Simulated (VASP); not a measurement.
# LaCuTe2 (P6_3/mmc) in VASP: single point with LDA

Aim: the single point of LaCuTe2 with LDA.

All numbers are computed with VASP 6.6.1; they aren't measurements. Logs are shortened: lines on timing, memory, paths and dates and some standing lists are left out, and cuts for length are marked.

## (1) The cell of the first run

Symmetry: P6_3/mmc, No. 194, hexagonal system. The conventional cell has a = 4.815 Å, b = 4.815 Å, c = 16.342 Å, α = 90.00°, β = 90.00°, γ = 120.00°. Within 4.3 Å of La (site symmetry -3m) lie 6 Te at 3.24 Å. Within 3.2 Å of Cu (site symmetry -6m2) lie 2 Te at 2.41 Å. Within 3.3 Å of Te (site symmetry 3m) lie 1 Cu at 2.41 Å and 3 La at 3.24 Å.

## (2) Single point, LDA

File INCAR:

```
PREC = Accurate
ENCUT = 520
EDIFF = 1E-6
ISMEAR = 0
SIGMA = 0.01
LREAL = F
LASPH = T
NELM = 100
ALGO = Normal
ISIF = 2
LWAVE = F
LCHARG = T
GGA = CA
LELF = T
LVHAR = T
NBANDS = 44
```

File KPOINTS:

```
Automatic mesh
0
Gamma
  6 6 2
```

File POSCAR:

```
LaCuTe2
1.0
    4.8145594362      0.0000000000      0.0000000000
   -2.4072797181      4.1695307798      0.0000000000
    0.0000000000      0.0000000000     16.3418132244
La Cu Te
2 2 4
Direct
    0.0000000000      0.0000000000      0.0000000000
    0.0000000000      0.0000000000      0.5000000000
    0.3333333333      0.6666666667      0.2500000000
    0.6666666667      0.3333333333      0.7500000000
    0.3333333333      0.6666666667      0.1022838273
    0.3333333333      0.6666666667      0.3977161727
    0.6666666667      0.3333333333      0.6022838273
    0.6666666667      0.3333333333      0.8977161727
```

Potentials or basis: VASP PAW LDA potentials, release 64 (La, Cu, Te).

The run is started by

```bash
$ cat potpaw_LDA.64/La/POTCAR potpaw_LDA.64/Cu/POTCAR potpaw_LDA.64/Te/POTCAR > POTCAR
$ mpirun -np 1 vasp_std > vasp.out
```

OUTCAR:

```text
PREC = Accurate
   ENCUT = 520
   EDIFF = 1E-6
   ISMEAR = 0
   LREAL = F
   LASPH = T
   NELM = 100
   ISIF = 2
   GGA = CA

 ion  position               nearest neighbor table
   1  0.000  0.000  0.000-   5 3.24   8 3.24   8 3.24   5 3.24   8 3.24   5 3.24
   2  0.000  0.000  0.500-   6 3.24   7 3.24   7 3.24   6 3.24   7 3.24   6 3.24
   3  0.333  0.667  0.250-   5 2.41   6 2.41
   4  0.667  0.333  0.750-   7 2.41   8 2.41
   5  0.333  0.667  0.102-   3 2.41   1 3.24   1 3.24   1 3.24
   6  0.333  0.667  0.398-   3 2.41   2 3.24   2 3.24   2 3.24
   7  0.667  0.333  0.602-   4 2.41   2 3.24   2 3.24   2 3.24
   8  0.667  0.333  0.898-   4 2.41   1 3.24   1 3.24   1 3.24

  LATTYP: Found a hexagonal cell.
 ALAT       =     4.8145594362
 C/A-ratio  =     3.3942489320

  Lattice vectors:

 A1 = (   4.8145594362,   0.0000000000,   0.0000000000)
 A2 = (  -2.4072797181,   4.1695307798,   0.0000000000)
 A3 = (   0.0000000000,   0.0000000000,  16.3418132244)

Analysis of symmetry for initial positions (statically):
=====================================================================
 Subroutine PRICEL returns:
 Original cell was already a primitive cell.

 Routine SETGRP: Setting up the symmetry group for a
 hexagonal supercell.

 Subroutine GETGRP returns: Found 24 space group operations
 (whereof 12 operations were pure point group operations)
 out of a pool of 24 trial point group operations.

The static configuration has the point symmetry D_3d.
 The point group associated with its full space group is D_6h.

Analysis of symmetry for dynamics (positions and initial velocities):
=====================================================================
 Subroutine PRICEL returns:
 Original cell was already a primitive cell.

 Routine SETGRP: Setting up the symmetry group for a
 hexagonal supercell.

 Subroutine GETGRP returns: Found 24 space group operations
 (whereof 12 operations were pure point group operations)
 out of a pool of 24 trial point group operations.

The dynamic configuration has the point symmetry D_3d.
 The point group associated with its full space group is D_6h.

 Subroutine INISYM returns: Found 24 space group operations
 (whereof 12 operations are pure point group operations),
 and found     1 'primitive' translations

----------------------------------------------------------------------------------------

                                     Primitive cell

  volume of cell :     328.0530

  direct lattice vectors                    reciprocal lattice vectors
     4.814559436  0.000000000  0.000000000     0.207703324  0.119917570  0.000000000
    -2.407279718  4.169530780  0.000000000     0.000000000  0.239835140  0.000000000
     0.000000000  0.000000000 16.341813224     0.000000000  0.000000000  0.061192720

  length of vectors
     4.814559436  4.814559436 16.341813224     0.239835140  0.239835140  0.061192720

  position of ions in fractional coordinates (direct lattice)
     0.000000000  0.000000000  0.000000000
     0.000000000  0.000000000  0.500000000
     0.333333333  0.666666667  0.250000000
     0.666666667  0.333333333  0.750000000
     0.333333333  0.666666667  0.102283827
     0.333333333  0.666666667  0.397716173
     0.666666667  0.333333333  0.602283827
     0.666666667  0.333333333  0.897716173

  ion indices of the primitive-cell ions
   primitive index   ion index
                 1           1
                 2           2
                 3           3
                 4           4
                 5           5
                 6           6
                 7           7
                 8           8

----------------------------------------------------------------------------------------

 KPOINTS: Automatic mesh

Automatic generation of k-mesh.
 Grid dimensions read from file:
 generate k-points for:    6    6    2

 Generating k-lattice:

  Cartesian coordinates                     Fractional coordinates (reciprocal lattice)
     0.034617221  0.019986262  0.000000000     0.166666667 -0.000000000  0.000000000
     0.000000000  0.039972523  0.000000000     0.000000000  0.166666667  0.000000000
     0.000000000  0.000000000  0.030596360     0.000000000  0.000000000  0.500000000

  Length of vectors
     0.039972523  0.039972523  0.030596360

  Shift w.r.t. Gamma in fractional coordinates (k-lattice)
     0.000000000  0.000000000  0.000000000

 Subroutine IBZKPT returns following result:
 ===========================================

 Found     14 irreducible k-points:

 Following reciprocal coordinates:
            Coordinates               Weight
  0.000000  0.000000  0.000000      1.000000
  0.166667 -0.000000  0.000000      6.000000
  0.333333  0.000000  0.000000      6.000000
  0.500000 -0.000000  0.000000      3.000000
  0.166667  0.166667  0.000000      6.000000
  0.333333  0.166667  0.000000     12.000000
  0.333333  0.333333  0.000000      2.000000
  0.000000  0.000000  0.500000      1.000000
  0.166667 -0.000000  0.500000      6.000000
  0.333333  0.000000  0.500000      6.000000
  0.500000 -0.000000  0.500000      3.000000
  0.166667  0.166667  0.500000      6.000000
  0.333333  0.166667  0.500000     12.000000
  0.333333  0.333333  0.500000      2.000000
   k-points           NKPTS =     14   k-points in BZ     NKDIM =     14   number of bands    NBANDS=     44
   number of dos      NEDOS =    301   number of ions     NIONS =      8
   total plane-waves  NPLWV = 163296
   dimension x,y,z NGX =    36 NGY =   36 NGZ =  126
   dimension x,y,z NGXF=    72 NGYF=   72 NGZF=  252
   ions per type =               2   2   4
   NGX,Y,Z   is equivalent  to a cutoff of  12.43, 12.43, 12.82 a.u.
   NGXF,Y,Z  is equivalent  to a cutoff of  24.86, 24.86, 25.64 a.u.
 SYSTEM =  unknown system
   PREC   = accura    normal or accurate (medium, high low for compatibility)
   ISTART =      0    job   : 0-new  1-cont  2-samecut
   ICHARG =      2    charge: 1-file 2-atom 10-const
   ISPIN  =      1    spin polarized calculation?
   LNONCOLLINEAR =      F non collinear calculations
   LSORBIT =      F    spin-orbit coupling
   LASPH  =      T    aspherical Exc in radial PAW
   ENCUT  =  520.0 eV  38.22 Ry    6.18 a.u.   8.95  8.95 30.38*2*pi/ulx,y,z
   NELM   =    100;   NELMIN=  2; NELMDL= -5     # of ELM steps
   EDIFF  = 0.1E-05   stopping-criterion for ELM
   LREAL  =      F    real-space projection
   EDIFFG = 0.1E-04   stopping-criterion for IOM
   NSW    =      0    number of steps for IOM
   IBRION =     -1    ionic relax: 0-MD 1-quasi-New 2-CG
   NFREE  =      0    steps in history (QN), initial steepest desc. (CG)
   ISIF   =      2    stress and relaxation
   ISYM   =      2    0-nonsym 1-usesym 2-fastsym
   POTIM  = 0.5000    time-step for ionic-motion
   TEBEG  =    0.0;   TEEND  =   0.0 temperature during run
   PSTRESS=    0.0 pullay stress
   NELECT =      68.0000    total number of electrons
   NUPDOWN=      -1.0000    fix difference up-down
   EMIN   =  10.00;   EMAX   =-10.00  energy-range for DOS
   EFERMI =   0.00;   METHOD = LEGACY
   ISMEAR =     0;   SIGMA  =   0.01  broadening in eV -4-tet -1-fermi 0-gaus
   EFERMI_NEDOS =   21; number of points for ismear=-14 and -15
   IALGO  =     38    algorithm
   IMIX   =      4    mixing-type and parameters
     AMIX     =   0.40;   BMIX     =  1.00
     AMIX_MAG =   1.60;   BMIX_MAG =  1.00
  volume/ion in A,a.u.               =      41.01       276.73
  Fermi-wavevector in a.u.,A,eV,Ry     =   0.968865  1.830889 12.771773  0.938699
  Thomas-Fermi vector in A             =   2.098870
   LORBIT       =      0    0 simple, 1 ext, 2 COOP (PROOUT), +10 PAW based schemes
   GGA     = CA    functional components
   LHFCALC =     F    Hartree Fock is set to
   AEXX    =    0.0000 exact exchange contribution
   IVDW    =     0    specifies the selected vdW correction
   LEPSILON=     F    determine dielectric tensor
   LRPA    =     F    only Hartree local field effects (RPA)
 non-spin polarized calculation
 Gauss-broadening in eV      SIGMA  =   0.01
  energy-cutoff  :      520.00
  volume of cell :      328.05
 maximum number of plane-waves:      8892
 NGX is ok and might be reduce to    36
   NGX = 17   NGY = 17   NGZ = 61

 number of electron      68.0000018 magnetization

 Free energy of the ion-electron system (eV)
  ---------------------------------------------------
  ext. energy  EPLUGINS =         0.00000000
  ---------------------------------------------------
  free energy    TOTEN  =       -40.87682058 eV

  energy without entropy =      -40.87682058  energy(sigma->0) =      -40.87682058

 E-fermi :   2.6724     XC(G=0):  -8.0932

 val. band max:        2.6165647458   @ k =   0.0000   0.0000   0.0000
 cond. band min:       3.8477131930   @ k =   0.5000  -0.0000   0.0000
 fundamental gap:      1.2311484472
 Fermi energy:         2.6723573333

 k-point     1 :       0.0000    0.0000    0.0000
  band No.  band energies     occupation
      1     -29.8849      2.00000
      2     -29.8849      2.00000
      3     -13.6986      2.00000
      4     -13.6979      2.00000
      5     -13.5844      2.00000
      6     -13.5844      2.00000
[... 36 lines left out ...]
     43       4.7073      0.00000
     44       4.7152      0.00000

 k-point     2 :       0.1667   -0.0000    0.0000
  band No.  band energies     occupation
      1     -29.8830      2.00000
      2     -29.8830      2.00000
      3     -13.6829      2.00000
      4     -13.6823      2.00000
      5     -13.6380      2.00000
      6     -13.6378      2.00000
[... 36 lines left out ...]
     43       4.6616      0.00000
     44       4.6813      0.00000

 k-point     3 :       0.3333    0.0000    0.0000
  band No.  band energies     occupation
      1     -29.8793      2.00000
      2     -29.8793      2.00000
      3     -13.7449      2.00000
      4     -13.7446      2.00000
      5     -13.6464      2.00000
      6     -13.6462      2.00000
[... 36 lines left out ...]
     43       4.6386      0.00000
     44       4.6460      0.00000

 k-point     4 :       0.5000   -0.0000    0.0000
  band No.  band energies     occupation
      1     -29.8774      2.00000
      2     -29.8774      2.00000
      3     -13.7947      2.00000
      4     -13.7943      2.00000
      5     -13.6294      2.00000
      6     -13.6294      2.00000
[... 412 lines left out ...]
     43       4.6352      0.00000
     44       4.6562      0.00000

 k-point    13 :       0.3333    0.1667    0.5000
  band No.  band energies     occupation
      1     -29.8774      2.00000
      2     -29.8774      2.00000
      3     -13.7649      2.00000
      4     -13.7649      2.00000
      5     -13.6521      2.00000
      6     -13.6521      2.00000
[... 36 lines left out ...]
     43       4.6318      0.00000
     44       4.6495      0.00000

 k-point    14 :       0.3333    0.3333    0.5000
  band No.  band energies     occupation
      1     -29.8765      2.00000
      2     -29.8765      2.00000
      3     -13.7226      2.00000
      4     -13.7226      2.00000
      5     -13.7223      2.00000
      6     -13.7223      2.00000
[... 36 lines left out ...]
     43       4.6265      0.00000
     44       4.6304      0.00000

------------------------ aborting loop because EDIFF is reached ----------------------------------------

  FORCE on cell =-STRESS in cart. coord.  units (eV):
  Direction    XX          YY          ZZ          XY          YZ          ZX
  --------------------------------------------------------------------------------------
  -------------------------------------------------------------------------------------
  Total       -4.0017497     -4.0017497     -6.3883587      0.0000000     -0.0000000      0.0000000
  in kB      -19.5441379    -19.5441379    -31.2000937      0.0000000     -0.0000000      0.0000000
  external PRESSURE =     -23.4294565 kB  Pullay stress =       0.0000000 kB

 VOLUME and BASIS-vectors are now :
 -----------------------------------------------------------------------------
  energy-cutoff  :      520.00
  volume of cell :      328.05
      direct lattice vectors                 reciprocal lattice vectors
     4.814559436  0.000000000  0.000000000     0.207703324  0.119917570  0.000000000
    -2.407279718  4.169530780  0.000000000     0.000000000  0.239835140  0.000000000
     0.000000000  0.000000000 16.341813224     0.000000000  0.000000000  0.061192720

 POSITION                                       TOTAL-FORCE (eV/Angst)
 -----------------------------------------------------------------------------------
      0.00000      0.00000      0.00000         0.000000     -0.000000      0.000000
      0.00000      0.00000      8.17091         0.000000     -0.000000      0.000000
     -0.00000      2.77969      4.08545         0.000000      0.000000     -0.000000
      2.40728      1.38984     12.25636        -0.000000     -0.000000      0.000000
     -0.00000      2.77969      1.67150         0.000000     -0.000000     -0.051997
     -0.00000      2.77969      6.49940        -0.000000     -0.000000      0.051997
      2.40728      1.38984      9.84241         0.000000      0.000000     -0.051997
      2.40728      1.38984     14.67031        -0.000000      0.000000      0.051997
 -----------------------------------------------------------------------------------
    total drift:                               -0.000000      0.000000      0.000000

  FREE ENERGIE OF THE ION-ELECTRON SYSTEM (eV)
  ---------------------------------------------------
  free  energy   TOTEN  =       -40.8768205818 eV

  energy  without entropy=      -40.8768205818  energy(sigma->0) =      -40.87682058
```

Run time: 5.3 min. Hardware: 1 thread of Intel Xeon Platinum 8259CL at 2.50GHz (Skylake/Cascade Lake), shared host; peak memory 0.44 GiB.

Results:

```yaml
Free_energy: -40.8768 eV
Pressure: -2.3 GPa
Largest_force: 0.052 eV/Å
Band_gap_on_the_k_mesh: 1.23 eV (least direct gap 1.60 eV)
```

Forces in eV/Å, atoms in the order of the input:
```
La   0.000  0.000  0.000
La   0.000  0.000  0.000
Cu   0.000  0.000  0.000
Cu   0.000  0.000  0.000
Te   0.000  0.000 -0.052
Te   0.000  0.000  0.052
Te   0.000  0.000 -0.052
Te   0.000  0.000  0.052
```

Caveat: spin-orbit coupling is left out, which moves the levels of the heavy elements.
